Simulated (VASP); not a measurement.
Computed with LDA (Ceperley-Alder, Perdew-Zunger), VASP's LDA PAW potentials (set 64) (plane waves; VASP).

The input files of a VASP run:

**INCAR**
```
! general
SYSTEM =TlBr
PREC   =Accurate
ENCUT  =400   ! plane-wave cut-off (eV)
LREAL  =.FALSE.
LASPH  =.TRUE.

! electronic loop
EDIFF  =1E-7
NELM   =100   ! most electronic steps
ALGO   =Normal   ! blocked Davidson
LMAXMIX=4

! smearing
ISMEAR =-5

! ions
ISIF   =2   ! forces and stress, cell fixed

! output
LWAVE  =.FALSE.
LCHARG =.TRUE.
LORBIT =11   ! lm-projected
NEDOS  =601
```

**KPOINTS**
```
Automatic mesh
0
Gamma
8 8 8
0 0 0
```

**POSCAR**
```
TlBr
3.8425130
  0.9999999193   0.0000000000   0.0000000000
  0.0000000000   0.9999999193   0.0000000000
  0.0000000000   0.0000000000   0.9999999193
Tl Br
1 1
Cartesian
  0.0000000000   0.0000000000   0.0000000000
  0.4999999597   0.4999999597   0.4999999597
```

POTCAR, in this order: Tl_d Br (LDA.64 set). Program: vasp_std.

What VASP printed:

### OSZICAR
```
       N       E                     dE             d eps       ncg     rms          rms(c)
DAV:   1     0.765139379306E+02    0.76514E+02   -0.86282E+03  1084   0.100E+03
DAV:   2    -0.406074881597E+01   -0.80575E+02   -0.78940E+02  1220   0.216E+02
DAV:   3    -0.673175971978E+01   -0.26710E+01   -0.26662E+01  1088   0.357E+01
DAV:   4    -0.674521342655E+01   -0.13454E-01   -0.13453E-01  1190   0.312E+00
DAV:   5    -0.674533067160E+01   -0.11725E-03   -0.11724E-03  1112   0.281E-01    0.359E+00
DAV:   6    -0.657640027858E+01    0.16893E+00   -0.30511E-01  1054   0.337E+00    0.223E+00
DAV:   7    -0.655846643717E+01    0.17934E-01   -0.88610E-02  1040   0.158E+00    0.103E+00
DAV:   8    -0.655681290139E+01    0.16535E-02   -0.11696E-02  1010   0.780E-01    0.136E-01
DAV:   9    -0.655658559518E+01    0.22731E-03   -0.96007E-04  1160   0.213E-01    0.460E-02
DAV:  10    -0.655660816132E+01   -0.22566E-04   -0.12669E-04  1028   0.697E-02    0.151E-02
DAV:  11    -0.655660208703E+01    0.60743E-05   -0.28758E-05  1054   0.382E-02    0.573E-03
DAV:  12    -0.655660230532E+01   -0.21829E-06   -0.16520E-06  1052   0.911E-03    0.196E-03
DAV:  13    -0.655660229334E+01    0.11972E-07   -0.68563E-08   610   0.214E-03
   1 F= -.65566023E+01 E0= -.65566023E+01  d E =0.000000E+00
```

File OUTCAR:
```
------------------------ aborting loop because EDIFF is reached ----------------------------------------
  FORCE on cell =-STRESS in cart. coord.  units (eV):
  Direction    XX          YY          ZZ          XY          YZ          ZX
  --------------------------------------------------------------------------------------
  Total       -0.0271438     -0.0271438     -0.0271438      0.0000000      0.0000000     -0.0000000
  in kB       -0.7665417     -0.7665417     -0.7665417      0.0000000      0.0000000     -0.0000000
  external PRESSURE =      -0.7665417 kB  Pullay stress =       0.0000000 kB
  volume of cell :       56.73
      direct lattice vectors                 reciprocal lattice vectors
     3.842512690  0.000000000  0.000000000     0.260246375  0.000000000  0.000000000
     0.000000000  3.842512690  0.000000000     0.000000000  0.260246375  0.000000000
     0.000000000  0.000000000  3.842512690     0.000000000  0.000000000  0.260246375
  FREE ENERGIE OF THE ION-ELECTRON SYSTEM (eV)
  ---------------------------------------------------
  free  energy   TOTEN  =        -6.5566022933 eV

  energy  without entropy=       -6.5566022933  energy(sigma->0) =       -6.55660229

 total charge

# of ion       s       p       d       tot
------------------------------------------
    1        1.302   0.168   9.658  11.128
    2        1.619   3.209   0.011   4.840
--------------------------------------------------
tot          2.921   3.377   9.670  15.967
```
(Selected blocks of OUTCAR.)

The compound is TlBr in the CsCl type structure. It was relaxed first, which changed the volume by -11 %.
